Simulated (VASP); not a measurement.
Consider the following.

```
CeO2
1.0
    0.00000     2.73182     2.73182
    2.73182     0.00000     2.73182
    2.73182     2.73182     0.00000
Ce O
1 2
Direct
  0.00000   0.00000   0.00000
  0.25000   0.25000   0.25000
  0.75000   0.75000   0.75000
```

Calculation: PBE GGA, VASP's PBE PAW potentials (set 64) (plane waves; VASP 6.6.1). Run with 600 eV cut-off, 10×10×10 Γ-centred mesh, Gaussian smearing of 0.050 eV, potentials Ce O.

Each row applies one change to this cell, which was relaxed at other settings and keeps the small stress of the first row; at a fixed cut-off the stress holds a Pulay part, so it need not integrate to ΔE exactly. Stress is in GPa, positive when the cell is compressed; gaps are those on the k-mesh, and 0.00 means metallic.

```json
[
 {"change": "none", "ΔE (meV/atom)": "0.0", "σxx": "-0.06", "σyy": "-0.06", "σzz": "-0.06", "largest shear component, with its sign (GPa)": "0.00", "largest force (eV/Å)": "0.000", "gap (eV)": "1.89"},
 {"change": "shear strain γ_xy = +0.5 %", "ΔE (meV/atom)": "0.0", "σxx": "-0.05", "σyy": "-0.05", "σzz": "-0.06", "largest shear component, with its sign (GPa)": "-0.25", "largest force (eV/Å)": "0.005", "gap (eV)": "1.88"},
 {"change": "shear strain γ_xy = -0.5 %", "ΔE (meV/atom)": "0.0", "σxx": "-0.05", "σyy": "-0.05", "σzz": "-0.06", "largest shear component, with its sign (GPa)": "0.25", "largest force (eV/Å)": "0.005", "gap (eV)": "1.88"},
 {"change": "shear strain γ_xy = +1.0 % with the ions relaxed", "ΔE (meV/atom)": "0.2", "σxx": "-0.03", "σyy": "-0.03", "σzz": "-0.05", "largest shear component, with its sign (GPa)": "-0.49", "largest force (eV/Å)": "0.005", "gap (eV)": "1.88"},
 {"change": "shear strain γ_xy = -1.0 % with the ions relaxed", "ΔE (meV/atom)": "0.2", "σxx": "-0.03", "σyy": "-0.03", "σzz": "-0.05", "largest shear component, with its sign (GPa)": "0.49", "largest force (eV/Å)": "0.005", "gap (eV)": "1.88"},
 {"change": "shear strain γ_xy = +1.5 % with the ions relaxed", "ΔE (meV/atom)": "0.5", "σxx": "-0.01", "σyy": "-0.01", "σzz": "-0.04", "largest shear component, with its sign (GPa)": "-0.73", "largest force (eV/Å)": "0.000", "gap (eV)": "1.87"},
 {"change": "shear strain γ_xy = -1.5 % with the ions relaxed", "ΔE (meV/atom)": "0.5", "σxx": "-0.01", "σyy": "-0.01", "σzz": "-0.04", "largest shear component, with its sign (GPa)": "0.73", "largest force (eV/Å)": "0.000", "gap (eV)": "1.87"},
 {"change": "shear strain γ_xy = +2.0 % with the ions relaxed", "ΔE (meV/atom)": "0.8", "σxx": "0.03", "σyy": "0.03", "σzz": "-0.03", "largest shear component, with its sign (GPa)": "-0.98", "largest force (eV/Å)": "0.000", "gap (eV)": "1.87"},
 {"change": "shear strain γ_xy = -2.0 % with the ions relaxed", "ΔE (meV/atom)": "0.8", "σxx": "0.03", "σyy": "0.03", "σzz": "-0.03", "largest shear component, with its sign (GPa)": "0.98", "largest force (eV/Å)": "0.000", "gap (eV)": "1.87"},
 {"change": "shear strain γ_xy = +2.5 % with the ions relaxed", "ΔE (meV/atom)": "1.3", "σxx": "0.08", "σyy": "0.08", "σzz": "0.00", "largest shear component, with its sign (GPa)": "-1.23", "largest force (eV/Å)": "0.002", "gap (eV)": "1.87"},
 {"change": "shear strain γ_xy = -2.5 % with the ions relaxed", "ΔE (meV/atom)": "1.3", "σxx": "0.09", "σyy": "0.09", "σzz": "0.00", "largest shear component, with its sign (GPa)": "1.23", "largest force (eV/Å)": "0.002", "gap (eV)": "1.87"},
 {"change": "shear strain γ_xy = +3.0 % with the ions relaxed", "ΔE (meV/atom)": "1.9", "σxx": "0.15", "σyy": "0.15", "σzz": "0.02", "largest shear component, with its sign (GPa)": "-1.48", "largest force (eV/Å)": "0.003", "gap (eV)": "1.87"},
 {"change": "shear strain γ_xy = -3.0 % with the ions relaxed", "ΔE (meV/atom)": "1.9", "σxx": "0.15", "σyy": "0.15", "σzz": "0.02", "largest shear component, with its sign (GPa)": "1.48", "largest force (eV/Å)": "0.003", "gap (eV)": "1.87"}
]
```

Failed runs are left out, and for metals the shear rows, which the mesh's noise covers.

The compound is CeO2 in the fluorite structure. The run is not spin-polarised, so no magnetic state was tried.
